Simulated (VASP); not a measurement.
```
MnSb
1.0
    2.01160    -3.48419     0.00000
    2.01160     3.48419     0.00000
    0.00000     0.00000     5.50692
Mn Sb
2 2
Direct
  0.00000   0.00000   0.50000
  0.00000   0.00000   0.00000
  0.33333   0.66667   0.25000
  0.66667   0.33333   0.75000
```
Starting moments (μB, in the order of the record's atoms Mn Mn Sb Sb): 2.9 2.9 -0.1 -0.1.

Method: optB86b-vdW, VASP's PBE PAW potentials (set 64) (plane waves; VASP 6.6.1). Numerical set-up: 520 eV cut-off, 10×10×6 Γ-centred mesh, tetrahedra with Blöchl corrections, potentials Mn_pv Sb.

The cores are frozen, which limits the accuracy of field gradients.

Q: Give the principal components of the electric field gradient (V/Å²) and the asymmetry η at each nucleus.

A: 
```json
[
 {"atom": "Mn1", "Vxx": "27.5", "Vyy": "27.5", "Vzz": "-55.0", "η": "0.00"},
 {"atom": "Mn2", "Vxx": "27.5", "Vyy": "27.5", "Vzz": "-55.0", "η": "0.00"},
 {"atom": "Sb3", "Vxx": "-26.6", "Vyy": "-26.6", "Vzz": "53.3", "η": "0.00"},
 {"atom": "Sb4", "Vxx": "-26.6", "Vyy": "-26.6", "Vzz": "53.3", "η": "0.00"}
]
```

The compound is MnSb in the NiAs type structure. It was relaxed first, which changed the volume by -10 %.
